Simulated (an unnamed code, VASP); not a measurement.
# CuCl in two plane-wave programs

One calculation is typed for both programs; each brings its own data sets and cutoff. How far apart do they land? The cell is generated by rule, not measured, and may not be a known phase. The cell is taken from a series of runs on this material, whose earlier steps may have relaxed or scaled it; both programs get it as it stands.

Main program and level: unnamed code; plane waves, with VASP 6.6.1 beside it; relaxation of cell and atoms at PBEsol.

The structure was built from a prototype and need not be the compound's stable phase.

### Step 1. Set-up

It takes space group Cmme (No. 67, orthorhombic). Conventional cell: a = 4.997 Å, b = 12.906 Å, c = 5.238 Å, α = 90.00°, β = 90.00°, γ = 90.00°. Nearest to Cu lie 4 Cl at 2.34 Å and 2 Cu at 2.50 Å. Nearest to Cu lie 4 Cl at 2.41 Å and 2 Cu at 2.50 Å. Nearest to Cl lie 4 Cu at 2.34 to 2.41 Å. Farther neighbours and most contacts between anions are not listed.

As a file:

```xyz
8
Lattice="2.4983 -6.4530 0.0000 2.4983 6.4530 0.0000 0.0000 0.0000 5.2376" Properties=species:S:1:pos:R:3 pbc="T T T"
Cu    1.2492    0.0000    0.0000
Cu    3.7475    0.0000    0.0000
Cu    3.7475    3.2265    0.0000
Cu    3.7475   -3.2265    0.0000
Cl    2.4983    1.5593    4.0210
Cl    2.4983   -4.8937    1.2166
Cl    2.4983   -1.5593    1.2166
Cl    2.4983    4.8937    4.0210
```

### Step 2. VASP: relaxation of cell and atoms, PBEsol

The relaxed volume is the usual yardstick between codes: its relative difference is about their pressure difference at one cell divided by the bulk modulus.

Lines of VASP's logs that name or quote its potential files are left out.

INCAR

```
SYSTEM = CuCl
PREC = Accurate
ENCUT = 600
EDIFF = 1E-07
NELM = 120
ISMEAR = 0
SIGMA = 0.01
LREAL = .FALSE.
ALGO = Normal
GGA = PS
NBANDS = 44
LASPH = .TRUE.
LORBIT = 11
LWAVE = .FALSE.
LCHARG = .FALSE.
ISIF = 3
IBRION = 2
NSW = 80
EDIFFG = -0.005
GGA_COMPAT = .FALSE.
NELMIN = 4
EFERMI = MIDGAP
KPAR = 2
```

POSCAR

```
CuCl
1.0
    2.4983460000     -6.4529870000      0.0000000000
    2.4983460000      6.4529870000      0.0000000000
    0.0000000000      0.0000000000      5.2376370000
Cu Cl
4 4
Direct
    0.2500000000      0.2500000000      0.0000000000
    0.7500000000      0.7500000000      0.0000000000
    0.5000000387      0.9999999613      0.0000000000
    0.9999999613      0.5000000387      0.0000000000
    0.3791816875      0.6208183125      0.7677175795
    0.8791817650      0.1208182350      0.2322824205
    0.6208183125      0.3791816875      0.2322824205
    0.1208182350      0.8791817650      0.7677175795
```

KPOINTS

```
Automatic mesh
0
Gamma
6 6 6
0 0 0
```

Potentials, in the order of the species: Cu and Cl (PBE family, release 64).

Started as:

```bash
$ mpirun -np 2 vasp_std
```

Numbers of over 12 decimals in the logs are rounded to 6 here.

Output:

```text
[banner, memory and clock lines left out]
running    2 mpi-ranks, on    1 nodes
 distrk:  each k-point on    1 cores,    2 groups
 distr:  one band on    1 cores,    1 groups

 POSCAR found type information on POSCAR CuCl
 POSCAR found :  2 types and       8 ions
|                                                                             |
|               ----> ADVICE to this user running VASP <----                  |
|                                                                             |
|     You enforced a specific xc type in the INCAR file but a different       |
|     [... a line on the potential file left out ...]
|     I HOPE YOU KNOW WHAT YOU ARE DOING!                                     |
|                                                                             |

 LDA part: xc-table for (Slater+PW92), standard interpolation
 POSCAR, INCAR and KPOINTS ok, starting setup
 FFT: planning ... GRIDC
 FFT: planning ... GRID_SOFT
 FFT: planning ... GRID
 WAVECAR not read
 entering main loop
       N       E                     dE             d eps       ncg     rms          rms(c)
DAV:   1     0.773252679987E+03    0.77325E+03   -0.34000E+04  4576   0.221E+03
DAV:   2     0.117287196238E+03   -0.65597E+03   -0.63658E+03  4604   0.470E+02
DAV:   3    -0.155210281062E+02   -0.13281E+03   -0.12890E+03  6560   0.227E+02
DAV:   4    -0.285821219070E+02   -0.13061E+02   -0.12936E+02  7352   0.766E+01
DAV:   5    -0.287864206923E+02   -0.20430E+00   -0.20401E+00  7176   0.133E+01    0.153E+01
DAV:   6    -0.279654883919E+02    0.82093E+00   -0.20849E+01  7104   0.745E+01    0.958E+00
DAV:   7    -0.272415269654E+02    0.72396E+00   -0.58369E+00  6016   0.465E+01    0.498E+00
DAV:   8    -0.272576100918E+02   -0.16083E-01   -0.39775E-01  7072   0.571E+00    0.152E+00
DAV:   9    -0.272319472849E+02    0.25663E-01   -0.14148E-01  6808   0.683E+00    0.326E-01
DAV:  10    -0.272339086432E+02   -0.19614E-02   -0.16556E-02  6584   0.832E-01    0.125E-01
DAV:  11    -0.272340545872E+02   -0.14594E-03   -0.15449E-03  6868   0.858E-01    0.698E-02
DAV:  12    -0.272340489019E+02    0.56854E-05   -0.31726E-04  7376   0.616E-01    0.350E-02
DAV:  13    -0.272340553505E+02   -0.64487E-05   -0.21541E-04  6728   0.229E-01    0.153E-02
DAV:  14    -0.272340657891E+02   -0.10439E-04   -0.56378E-05  6944   0.183E-01    0.763E-03
DAV:  15    -0.272340672934E+02   -0.15043E-05   -0.12443E-05  6672   0.105E-01    0.584E-03
DAV:  16    -0.272340672174E+02    0.76008E-07   -0.16492E-06  6504   0.311E-02    0.250E-03
DAV:  17    -0.272340671268E+02    0.90587E-07   -0.11599E-06  5572   0.209E-02    0.122E-03
DAV:  18    -0.272340671408E+02   -0.14005E-07   -0.19649E-07  3080   0.786E-03
   1 F= -.27234067E+02 E0= -.27234067E+02  d E =-.272341E+02
 curvature:   0.00 expect dE= 0.000E+00 dE for cont linesearch  0.000E+00
 trial: gam= 0.00000 g(F)=  0.153E-03 g(S)=  0.492E-03 ort = 0.000E+00 (trialstep = 0.100E+01)
 search vector abs. value=  0.645E-03
 bond charge predicted
       N       E                     dE             d eps       ncg     rms          rms(c)
DAV:   1    -0.272428462391E+02   -0.87791E-02   -0.17631E-01  6044   0.543E+00    0.754E-01
DAV:   2    -0.272366175029E+02    0.62287E-02   -0.75659E-02  6080   0.475E+00    0.229E-01
DAV:   3    -0.272345877336E+02    0.20298E-02   -0.12396E-02  6420   0.229E+00    0.127E-01
DAV:   4    -0.272344303923E+02    0.15734E-03   -0.11781E-03  6880   0.525E-01    0.808E-02
DAV:   5    -0.272343770275E+02    0.53365E-04   -0.15254E-04  6896   0.422E-01    0.500E-02
DAV:   6    -0.272343533015E+02    0.23726E-04   -0.70793E-05  7904   0.215E-01    0.191E-02
DAV:   7    -0.272343461613E+02    0.71402E-05   -0.19221E-05  7132   0.855E-02    0.436E-03
DAV:   8    -0.272343464540E+02   -0.29273E-06   -0.16894E-06  6328   0.156E-02    0.217E-03
DAV:   9    -0.272343468306E+02   -0.37655E-06   -0.81431E-07  6144   0.197E-02    0.221E-03
DAV:  10    -0.272343466241E+02    0.20651E-06   -0.18398E-07  3140   0.140E-02    0.104E-03
DAV:  11    -0.272343465366E+02    0.87446E-07   -0.17502E-07  3468   0.464E-03
   2 F= -.27234347E+02 E0= -.27234347E+02  d E =-.279396E-03
 trial-energy change:   -0.000279  1 .order   -0.000257   -0.000645    0.000132
 step:   0.8525(harm=  0.8307)  dis= 0.00115  next Energy=   -27.234356 (dE=-0.289E-03)
 bond charge predicted
       N       E                     dE             d eps       ncg     rms          rms(c)
DAV:   1    -0.272345399518E+02   -0.19333E-03   -0.38197E-03  6044   0.795E-01    0.112E-01
DAV:   2    -0.272344058386E+02    0.13411E-03   -0.16811E-03  6080   0.704E-01    0.347E-02
DAV:   3    -0.272343594048E+02    0.46434E-04   -0.27886E-04  6380   0.345E-01    0.188E-02
DAV:   4    -0.272343564086E+02    0.29962E-05   -0.26857E-05  6976   0.776E-02    0.121E-02
DAV:   5    -0.272343556323E+02    0.77625E-06   -0.34975E-06  6884   0.631E-02    0.750E-03
DAV:   6    -0.272343555701E+02    0.62209E-07   -0.13861E-06  5452   0.324E-02    0.318E-03
DAV:   7    -0.272343558337E+02   -0.26358E-06   -0.77861E-07  6348   0.131E-02    0.133E-03
DAV:   8    -0.272343557826E+02    0.51142E-07   -0.66338E-08  2616   0.288E-03
   3 F= -.27234356E+02 E0= -.27234356E+02  d E =-.288642E-03
 curvature:  -0.41 expect dE=-0.796E-05 dE for cont linesearch -0.135E-08
 trial: gam= 0.02792 g(F)=  0.138E-05 g(S)=  0.181E-04 ort = 0.146E-05 (trialstep = 0.971E+00)
 search vector abs. value=  0.201E-04
 reached required accuracy - stopping structural energy minimisation
```

OUTCAR, selected parts (step 2):

```text
ion  position               nearest neighbor table
   1  0.250  0.250  0.000-   6 2.34   8 2.34   7 2.34   5 2.34   2 2.50   2 2.50
   2  0.750  0.750  0.000-   6 2.34   8 2.34   7 2.34   5 2.34   1 2.50   1 2.50
   3  0.500  1.000  0.000-   5 2.41   7 2.41   6 2.41   8 2.41   4 2.50   4 2.50
   4  1.000  0.500  0.000-   7 2.41   5 2.41   8 2.41   6 2.41   3 2.50   3 2.50
   5  0.379  0.621  0.768-   1 2.34   2 2.34   3 2.41   4 2.41
   6  0.879  0.121  0.232-   1 2.34   2 2.34   3 2.41   4 2.41
   7  0.621  0.379  0.232-   1 2.34   2 2.34   4 2.41   3 2.41
   8  0.121  0.879  0.768-   1 2.34   2 2.34   4 2.41   3 2.41

  LATTYP: Found a base centered orthorhombic cell.
 ALAT       =     4.9966920000
 B/A-ratio  =     2.5829036491
 C/A-ratio  =     1.0482209029

 Subroutine GETGRP returns: Found  8 space group operations
 (whereof  4 operations were pure point group operations)

The static configuration has the point symmetry C_2h.
 The point group associated with its full space group is D_2h.

 Found     52 irreducible k-points:

   k-points           NKPTS =     52   k-points in BZ     NKDIM =     52   number of bands    NBANDS=     44

   dimension x,y,z NGX =    56 NGY =   56 NGZ =   42
   dimension x,y,z NGXF=   112 NGYF=  112 NGZF=   84

   ENCUT  =  600.0 eV  44.10 Ry    6.64 a.u.  13.82 13.82 10.46*2*pi/ulx,y,z

   NELECT =      72.0000    total number of electrons

 k-points in reciprocal lattice and weights: Automatic mesh
   0.00000000  0.00000000  0.00000000       0.005
   0.16666667 -0.00000000  0.00000000       0.019
   0.33333333 -0.00000000  0.00000000       0.019
   0.50000000 -0.00000000  0.00000000       0.009
   0.16666667  0.16666667  0.00000000       0.009
   0.33333333  0.16666667  0.00000000       0.019
   0.50000000  0.16666667  0.00000000       0.019
  -0.33333333  0.16666667  0.00000000       0.019
  -0.16666667  0.16666667  0.00000000       0.009
[...]
-0.33333333  0.33333333  0.50000000       0.009
   0.50000000  0.50000000  0.50000000       0.005

 average (electrostatic) potential at core
       1 -66.9176       2 -66.9176       3 -67.0211       4 -67.0211       5 -93.7019
       6 -93.7019       7 -93.7019       8 -93.7019

 E-fermi :   3.4470

 k-point     1 :       0.0000    0.0000    0.0000
  band No.  band energies     occupation
    ...
     32       2.1739      2.00000
     33       2.2775      2.00000
     34       2.3547      2.00000
     35       2.3813      2.00000
     36       2.8131      2.00000
     37       3.9610      0.00000
     38       5.1540      0.00000
     39       6.8240      0.00000
     40       7.5005      0.00000
     41       7.7324      0.00000
    ...

 k-point     2 :       0.1667   -0.0000    0.0000
  band No.  band energies     occupation
    ...
     32       2.0885      2.00000
     33       2.1895      2.00000
     34       2.3313      2.00000
     35       2.4049      2.00000
     36       2.7456      2.00000
     37       4.3566      0.00000
     38       5.4073      0.00000
     39       6.6994      0.00000
     40       7.1494      0.00000
     41       7.5688      0.00000
    ...

 k-point     3 :       0.3333   -0.0000    0.0000
  band No.  band energies     occupation
    ...
     32       2.1929      2.00000
     33       2.2681      2.00000
     34       2.3146      2.00000
     35       2.4734      2.00000
     36       2.6332      2.00000
     37       5.1797      0.00000
     38       5.4260      0.00000
     39       6.4270      0.00000
     40       7.1664      0.00000
     41       7.5947      0.00000
    ...

  Total        0.0292284     -0.0353332     -0.0299730      0.0000000     -0.0000000      0.0000000
  in kB        0.2766280     -0.3344065     -0.2836755      0.0000000     -0.0000000      0.0000000
  external PRESSURE =      -0.1138180 kB  Pullay stress =       0.0000000 kB

  energy-cutoff  :      600.00
  volume of cell :      169.29
      direct lattice vectors                 reciprocal lattice vectors
     2.501103685 -6.458617731  0.000000000     0.199911744 -0.077415946  0.000000000
     2.501103685  6.458617731 -0.000000000     0.199911744  0.077415946 -0.000000000
     0.000000000  0.000000000  5.239836887     0.000000000  0.000000000  0.190845635

 POSITION                                       TOTAL-FORCE (eV/Angst)
 -----------------------------------------------------------------------------------
      1.25055      0.00000      0.00000        -0.000000     -0.000000     -0.000000
      3.75166      0.00000      0.00000        -0.000000      0.000000     -0.000000
      3.75166      3.22931     -0.00000         0.000000      0.000000     -0.000000
      3.75166     -3.22931      0.00000         0.000000     -0.000000     -0.000000
      2.50110      1.56077      4.02156         0.000000      0.000346     -0.002652
      2.50110     -4.89785      1.21827         0.000000      0.000346      0.002652
      2.50110     -1.56077      1.21827         0.000000     -0.000346      0.002652
      2.50110      4.89785      4.02156         0.000000     -0.000346     -0.002652
 -----------------------------------------------------------------------------------
    total drift:                                0.000000     -0.000000     -0.000000

  FREE ENERGIE OF THE ION-ELECTRON SYSTEM (eV)
  ---------------------------------------------------
  free  energy   TOTEN  =       -27.2343557826 eV

  energy  without entropy=      -27.2343557826  energy(sigma->0) =      -27.23435578

 reached required accuracy - stopping structural energy minimisation

 total charge
# of ion       s       p       d       tot
------------------------------------------
    1        0.311   0.307   9.358   9.976
    2        0.311   0.307   9.358   9.976
    3        0.308   0.241   9.358   9.906
    4        0.308   0.241   9.358   9.906
    5        1.589   3.456   0.000   5.045
    6        1.589   3.456   0.000   5.045
    7        1.589   3.456   0.000   5.045
    8        1.589   3.456   0.000   5.045
--------------------------------------------------
tot          7.593  14.922  37.431  59.945

[... 3 further parts left out ...]
```

This run has no spin polarisation, although Cu can carry a moment. The gap is read on the k-mesh alone, so it is an upper bound where the band edges lie off the mesh. The PAW data sets were made with PBE, which is usual practice but a small mismatch for other functionals. The run keeps the 8 symmetry operations of its start, so it cannot find a distortion of lower symmetry.

[end of part 1 of 2]

[Lines on the potential files, build, host, timing and source positions are cut from VASP's logs without a mark.]

[Logs are printed without paths, hosts, clocks, repeated set-up lines and the standing remarks that a program may print on its own settings, such as how far it seeks lower states.]

[Hosts, paths, dates, database ids (printed as entryN), source tags and the programs' standing remarks are cut or masked in the printed files.]
